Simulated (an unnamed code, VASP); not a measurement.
**PbF2 in two plane-wave programs**

One calculation is typed for both programs; each brings its own data sets. How far apart do they land? The structure shown is the start of the unnamed-code relaxation below; VASP solves that cell, so the two are compared at the walk's first step.

Method: plane waves, with VASP 6.6.1 beside it; PBEsol, in the unnamed code.

### 1. The structure

The cell holds 9 atoms: 3 Pb and 6 F. Cell: a = 3.922 Å, b = 10.376 Å, c = 28.678 Å, α = 90.0°, β = 90.0°, γ = 79.1°. It derives from PbF2. Vacuum lies along c. The height across the vacuum is the one that the program set for its solve, not the one typed.

### 2. The unnamed code: relaxation, PBEsol

The unnamed code runs on its default PAW (the set named soft_2) files.

The two programs are compared at the cell with which this relaxation starts, whose forces are those of its first step.

The input, input.yaml:

```yaml
crystal:
  lattice:
    - [3.9217949026, 0.0, 0.0]
    - [1.9608974513, 10.1891220423, 0.0]
    - [0.0, 0.0, 27.6]
  atoms:
    - { symbol: Pb, position: [0.0014489391, -0.0028978782, 0.3734018595] }
    - { symbol: Pb, position: [0.3318843539, 0.3362312922, 0.3512355133] }
    - { symbol: Pb, position: [0.6666666544, 0.6666666912, 0.3623187469] }
    - { symbol: F, position: [0.8742588638, 0.2514822725, 0.3938784473] }
    - { symbol: F, position: [0.2293578191, 0.5412843617, 0.3938870241] }
    - { symbol: F, position: [0.5630502426, 0.8738995148, 0.4065064864] }
    - { symbol: F, position: [0.4590744596, 0.0818510808, 0.3307588828] }
    - { symbol: F, position: [0.7702832747, 0.4594334506, 0.3181311949] }
    - { symbol: F, position: [0.1039753272, 0.7920493456, 0.3307505504] }
  periodic: [true, true, false]
kpoints:
  mp_grid: { grid: [6, 6, 1] }
hamiltonian:
  xc: pbesol
scf:
  occupations: { method: fixed }
output:
  forces: true
  stress: true
  eigenvalues: true
  write_density: true
  write_potential: true
  elf: true
  volumetric_format: npy
relax:
  adjacent_minimum: "off"
  f_tol: 0.002
  max_steps: 120
  cell: { stress_2d_tol: 0.005 }
```

Launch:

```bash
$ dft run input.yaml --threads 8 --pin off --max-ram 14336MiB --backend cpu --events-out ev --progress --plain --runs-dir out
```

Numbers of over 12 decimals in the logs are rounded to 6 here.

What it wrote:

```text
Warning: crystal.periodic: the lattice vector that does not repeat stood 0.000° off the slab's normal, 27.600 Å along it as the deck builds it. The run solves the slab on a vector along the normal, 28.678 Å long, with every atom where it was (on the deck's vector they left 25.16 Å outside them, and the widest stretch free of ions among them is 0.57 Å). A fractional position that the run reports is one of the run's ce [...]
Warning: the atoms were moved onto the symmetric positions of the space group found under crystal.symmetry.tolerance 1.0e-5 (fractional; no operation is sought that the atoms, as they stand in a round, miss by more than twice it, and no atom is moved by as much as it), and the run uses the moved positions. Before a round's move an operation carried an atom to 6.65e-6 Å from where it should land, the largest such dist [...]
[...]
SCF iter   7: F=—  HF=-40070.469460 eV  |F-HF|=—  |Δ(HF+E_count)|=   2.45e-8  Δρ=1.68e-8  dr2=1.88e-12  ethr=2.84e-14 (applied; sched 1.00e-12)  ⟨swp⟩=2.9  Hψ=1171  notcnv=0  defer=91
SCF iter   8: F=-40070.469460 eV  HF=-40070.469460 eV  |F-HF|=5.46e-10  |Δ(HF+E_count)|=   5.29e-9  Δρ=7.07e-9  dr2=2.79e-13  ethr=1.00e-12  ⟨swp⟩=27.5  Hψ=5065  notcnv=0
SCF 30 converged in 8 iterations: F = -40070.469460 eV  dr2 = 2.79e-13
relax step  30: F+E_penalty+E_count = -40070.46946048 eV  Δ(F+E_penalty+E_count) = +2.168e-4 eV  max|allowed force component| = 3.148e-4 eV/Å  Δτ_max = 0.0000 Å  P = -0.001 N/m  Ω = 1033.945 Å³  fix = [c, alpha, beta]  reactions: c -0.000 N/m; alpha -0.000 N/m/rad  stress off target by 2.46e-3 N/m on what of the cell is left free  SCF on the basis re-selected at this cell (its energy is not comparable with the rows above)  (8 SCF iters)
basis re-selected at this cell: Δ(F+E_penalty+E_count) = +2.168e-4 eV, ΔP = -0.001 N/m vs the last step (what re-selecting the basis moved, of the pressure what is left beyond the Pulay correction that the steps carried, after the strain that the cell walked since its last selection, with what the two solves' SCF thresholds leave and, on support functions, any second-order correction that the steps lacked; it is no m [...]
WARN: The output density's exchange-correlation potential varies sharply where the density is thin. Do not read a vacuum level from v_tot or v_xc, or from such a field of the output density. On a cell that repeats whose density bears no net charge and no dipole along the vacuum's axis use v_es (v_loc + v_h of the components); under efield.dipole_correction with no amplitude use v_es + v_field, which holds any externa [...]
SCF converged after 8 iterations
Free energy (F): -40070.469460 eV
Harris-Foulkes:  -40070.469460 eV  (|F-HF|=5.46e-10)
Internal energy: -40070.469460 eV  (E = F + TS)
E sigma→0 (E₀):  -40070.469460 eV
Fermi energy:    -6.676760 eV
--- Per-component energies (eV) ---
  E_band       = -1359.705064
  E_kinetic    = 2092.974648
  E_local      = -113473.694046  (includes V_loc(G=0)·N_el)
  E_nonlocal   = 1500.328915
  E_hartree    = 55454.611308
  E_xc         = -1129.365329
  E_vxc        = -1006.210286  (∫ρ·V_xc dr)
  E_paw        = -31918.033216  (= ΣΔE_a)
  E_vpaw       = -1382.339105  (= ΣTr[D̂ρ^β])
  E_aug_tail   = 0.012165  (compensation charges beyond the density's cutoff)
  E_ewald      = 47402.255091
  E_core_change = 0.441006  (= ΣΔE_core)
  E_smearing   = -0.000000  (= −TS)
  E_closure    = 0.000000  (closes the sum)
  Σ components = -40070.469460   (vs F -40070.469460, Δ=0.00e0)
--- Forces (eV/Å), atoms counted from 1 ---
  atom   1  Pb     0.00000000    -0.00031485    -0.00001204
  atom   2  Pb    -0.00000000     0.00031485     0.00001204
  atom   3  Pb     0.00000000     0.00000000     0.00000000
  atom   4  F      0.00000000    -0.00012823    -0.00003389
  atom   5  F     -0.00000000     0.00002871    -0.00015900
  atom   6  F     -0.00000000     0.00015151     0.00012838
  atom   7  F     -0.00000000     0.00012823     0.00003389
  atom   8  F      0.00000000    -0.00015151    -0.00012838
  atom   9  F      0.00000000    -0.00002871     0.00015900
  max |Σ_I F_I| component: 3.39e-21 eV/Å
--- 2D stress c σ (N/m, compression-positive) ---
       -0.000071       0.000000       0.000000
        0.000000      -0.002464       0.000000
        0.000000       0.000000      -0.000000
  P = ½ c Tr σ = -0.0013 N/m
--- Band table (eV; the first three rows and the last of 13) ---
  k-point 0: bands = ["-27.9629", "-27.8021", "-27.6336", "-27.3073", "-27.0507", "-26.9924", "-21.3759", "-21.3572", "-21.2811", "-21.2616", "-21.2564", "-21.2173", "-21.2163", "-21.2127", "-21.1946", "-21.1915", "-21.1499", "-21.1363", "-21.1309", "-21.0457", "-21.0217", "-13.0960", "-13.0659", "-12.1416", "-10.0017", "-9.9844", "-9.9820", "-9.9568", "-9.3546", "-9.1388", "-9.0447", "-8.9929", "-8.9334", "-8.7701", "-8.6095", "-8.5591", "-8.4974", "-8.4894", "-8.2034", "-7.9556", "-7.1866", "-6.8331", "-2.7123", "-1.9746 (-1.9746°)", "-1.6085 (-1.6085°)", "-1.3599 (-1.3599°)", "-1.1977 (-1.1976°)", "-0.0499 (-0.0779°)", "0.1115 (-0.0011°?)", "0.6070", "0.6987"]
  k-point 1: bands = ["-27.9589", "-27.8112", "-27.6271", "-27.3095", "-27.0475", "-26.9947", "-21.3758", "-21.3573", "-21.2811", "-21.2624", "-21.2560", "-21.2176", "-21.2163", "-21.2121", "-21.1935", "-21.1921", "-21.1454", "-21.1439", "-21.1244", "-21.0581", "-21.0132", "-13.2076", "-12.9170", "-12.1873", "-10.1043", "-10.0461", "-9.8655", "-9.8481", "-9.3794", "-9.1590", "-9.1462", "-9.0067", "-8.8652", "-8.7439", "-8.5922", "-8.5619", "-8.4869", "-8.4774", "-8.2008", "-7.9340", "-7.2829", "-6.7863", "-2.7302", "-2.0003", "-1.5786 (-1.5786°)", "-1.3626 (-1.3625°)", "-1.1194 (-1.1193°)", "-0.0389 (-0.0578°)", "0.1551 (0.0474°?)", "0.5037", "0.8150"]
  k-point 2: bands = ["-27.9498", "-27.8295", "-27.6154", "-27.3140", "-27.0400", "-27.0003", "-21.3757", "-21.3573", "-21.2808", "-21.2637", "-21.2552", "-21.2182", "-21.2176", "-21.2099", "-21.1934", "-21.1911", "-21.1522", "-21.1337", "-21.1186", "-21.0781", "-21.0036", "-13.2863", "-12.7354", "-12.3071", "-10.1739", "-10.0932", "-9.7410", "-9.6808", "-9.4606", "-9.3094", "-9.1841", "-9.0307", "-8.7990", "-8.7018", "-8.5678", "-8.5645", "-8.4821", "-8.4319", "-8.1968", "-7.8533", "-7.4804", "-6.7239", "-2.7660", "-2.0295", "-1.5713 (-1.5712°)", "-1.3329 (-1.3329°)", "-0.9330 (-0.9330°)", "-0.0601 (-0.0633°)", "0.2875 (0.1924°?)", "0.4378", "0.7798"]
  k-point 12: bands = ["-27.8448", "-27.8216", "-27.4631", "-27.4620", "-27.0680", "-27.0194", "-21.3417", "-21.3395", "-21.2976", "-21.2437", "-21.2092", "-21.1897", "-21.1872", "-21.1751", "-21.1634", "-21.1480", "-21.1040", "-21.0947", "-21.0408", "-20.9937", "-20.9743", "-13.2466", "-13.2215", "-13.1635", "-10.4299", "-10.2944", "-10.0861", "-9.9362", "-9.7870", "-9.6635", "-9.1599", "-8.9639", "-8.8747", "-8.7527", "-8.6315", "-8.3673", "-8.3450", "-8.2000", "-8.1808", "-6.9314", "-6.9197", "-6.7236", "-1.8651", "-1.8028", "-1.3229", "-0.9951", "-0.7420", "-0.2024", "0.4943 (0.4944°)", "0.6883", "1.0737"]
  ° read free of the cell's end (the report's vacuum.weakly_bound_levels)
  °? not known for the slab's own: over its row's bound_up_to_ev there, or no deeper under its free states than its continued_xc_part_ev in size
--- Relaxed structure (25 steps of the walk, 23 accepted, 5 SCFs on fresh bases) ---
  F+E_penalty+E_count = -40070.46946048 eV   max|allowed force component| = 3.148e-4 eV/Å   (the final SCF, on the basis selected at the relaxed cell)
  cell:  # Å, volume = 1033.9446 Å³
    - [3.921466, 0.0, 0]
    - [1.960733, 9.193802, 0]
    - [0, 0, 28.6783160908]
  atoms:
    - { symbol: Pb, position: [-0.00498465, 0.00996931, 0.385394] }
    - { symbol: Pb, position: [0.338318, 0.323364, 0.311997] }
    - { symbol: Pb, position: [0.666667, 0.666667, 0.348695] }
    - { symbol: F, position: [0.866208, 0.267584, 0.357209] }
    - { symbol: F, position: [0.244911, 0.510179, 0.365429] }
    - { symbol: F, position: [0.573617, 0.852767, 0.408523] }
    - { symbol: F, position: [0.467125, 0.065750, 0.340182] }
    - { symbol: F, position: [0.759717, 0.480566, 0.288868] }
    - { symbol: F, position: [0.088423, 0.823155, 0.331961] }
```

Wall time 3.5 min (8 threads of Intel Xeon Platinum 8488C (Sapphire Rapids), shared host); peak memory 3 GiB.

### 3. VASP: single point, PBEsol, start cell

The same cell, functional and mesh now go to VASP, with its own data sets.

Lines of VASP's logs that name or quote its potential files are left out.

The input, INCAR:

```
SYSTEM = PbF2
PREC = Accurate
ENCUT = 520
EDIFF = 1E-06
NELM = 120
ISMEAR = 0
SIGMA = 0.01
LREAL = .FALSE.
ALGO = Normal
GGA = PS
NBANDS = 52
LORBIT = 11
LWAVE = .FALSE.
LCHARG = .FALSE.
ISIF = 2
LDIPOL = .TRUE.
IDIPOL = 3
DIPOL = 0.5 0.5 0.349
LVHAR = .TRUE.
LASPH = .TRUE.
GGA_COMPAT = .FALSE.
EFERMI = MIDGAP
NELMDL = -8
KPAR = 2
```

The input, POSCAR:

```
PbF2
1.0
    3.9217950000      0.0000000000      0.0000000000
    1.9608970000     10.1891220000      0.0000000000
    0.0000000000      0.0000000000     28.6783160000
Pb F
3 6
Direct
    0.0014489890      0.9971020213      0.3593618607
    0.3318844279      0.3362311435      0.3380289833
    0.6666667085      0.6666665824      0.3486954220
    0.8742589328      0.2514821337      0.3790685444
    0.2293579541      0.5412840912      0.3790766864
    0.5630501751      0.8738996492      0.3912215940
    0.4590744842      0.0818510310      0.3183222997
    0.7702832419      0.4594335156      0.3061692500
    0.1039754629      0.7920490736      0.3183141576
```

The input, KPOINTS:

```
Automatic mesh
0
Gamma
6 6 1
0 0 0
```

Potentials, in the order of the species: Pb_d and F (PBE family, release 64).

Launch:

```bash
$ mpirun -np 2 vasp_std
```

What it wrote:

```text
[banner, memory and clock lines left out]
running    2 mpi-ranks, on    1 nodes
 distrk:  each k-point on    1 cores,    2 groups
 distr:  one band on    1 cores,    1 groups

 POSCAR found type information on POSCAR PbF
 POSCAR found :  2 types and       9 ions
|                                                                             |
|               ----> ADVICE to this user running VASP <----                  |
|                                                                             |
|     You enforced a specific xc type in the INCAR file but a different       |
|     [... a line on the potential file left out ...]
|     I HOPE YOU KNOW WHAT YOU ARE DOING!                                     |
|                                                                             |

 LDA part: xc-table for (Slater+PW92), standard interpolation
 POSCAR, INCAR and KPOINTS ok, starting setup
 FFT: planning ... GRIDC
 FFT: planning ... GRID_SOFT
 FFT: planning ... GRID
 WAVECAR not read
 entering main loop
       N       E                     dE             d eps       ncg     rms          rms(c)
DAV:   1     0.924716811070E+03    0.92472E+03   -0.32205E+04  1728   0.119E+03
DAV:   2     0.150486917444E+03   -0.77423E+03   -0.75240E+03  1884   0.334E+02
DAV:   3    -0.406842157595E+02   -0.19117E+03   -0.18959E+03  1732   0.182E+02
DAV:   4    -0.488980301363E+02   -0.82138E+01   -0.81712E+01  1680   0.492E+01
DAV:   5    -0.491679641677E+02   -0.26993E+00   -0.26967E+00  1812   0.866E+00
DAV:   6    -0.491727450873E+02   -0.47809E-02   -0.47757E-02  1712   0.129E+00
DAV:   7    -0.491729326771E+02   -0.18759E-03   -0.18757E-03  1884   0.255E-01
DAV:   8    -0.491729395386E+02   -0.68615E-05   -0.68600E-05  1680   0.405E-02    0.131E+01
DAV:   9    -0.434973791223E+02    0.56756E+01   -0.22794E+01  1924   0.281E+01    0.501E+00
DAV:  10    -0.434544817246E+02    0.42897E-01   -0.18683E+00  1384   0.536E+00    0.316E+00
DAV:  11    -0.433665516496E+02    0.87930E-01   -0.46506E-01  1436   0.493E+00    0.780E-01
DAV:  12    -0.433590459923E+02    0.75057E-02   -0.70124E-02  2028   0.179E+00    0.220E-01
DAV:  13    -0.433642399695E+02   -0.51940E-02   -0.92594E-03  1576   0.504E-01    0.959E-02
DAV:  14    -0.433643897816E+02   -0.14981E-03   -0.83876E-04  1912   0.187E-01    0.511E-02
[...]
DAV:  21    -0.433661250668E+02   -0.11466E-03   -0.37135E-06  1104   0.949E-03    0.243E-03
DAV:  22    -0.433662270755E+02   -0.10201E-03   -0.54966E-06  1184   0.972E-03    0.194E-03
DAV:  23    -0.433662450259E+02   -0.17950E-04   -0.63151E-07  1172   0.428E-03    0.123E-03
DAV:  24    -0.433662658520E+02   -0.20826E-04   -0.10253E-06  1076   0.442E-03    0.685E-04
DAV:  25    -0.433662721381E+02   -0.62860E-05   -0.17867E-07  1044   0.253E-03    0.585E-04
DAV:  26    -0.433662764143E+02   -0.42763E-05   -0.11451E-07  1020   0.176E-03    0.106E-04
DAV:  27    -0.433662777782E+02   -0.13639E-05   -0.61094E-08  1036   0.143E-03    0.133E-04
DAV:  28    -0.433662780447E+02   -0.26650E-06   -0.21566E-08   968   0.895E-04
   1 F= -.43366278E+02 E0= -.43366278E+02  d E =0.000000E+00
```

[end of part 1 of 2]

[Lines on the potential files, build, host, timing and source positions are cut from VASP's logs without a mark.]

[Logs are printed without paths, hosts, clocks, repeated set-up lines and the standing remarks that a program may print on its own settings, such as how far it seeks lower states.]

[Hosts, paths, dates, database ids (printed as entryN), source tags and the programs' standing remarks are cut or masked in the printed files.]

[VASP runs that did not converge can be left out without a line of their own.]
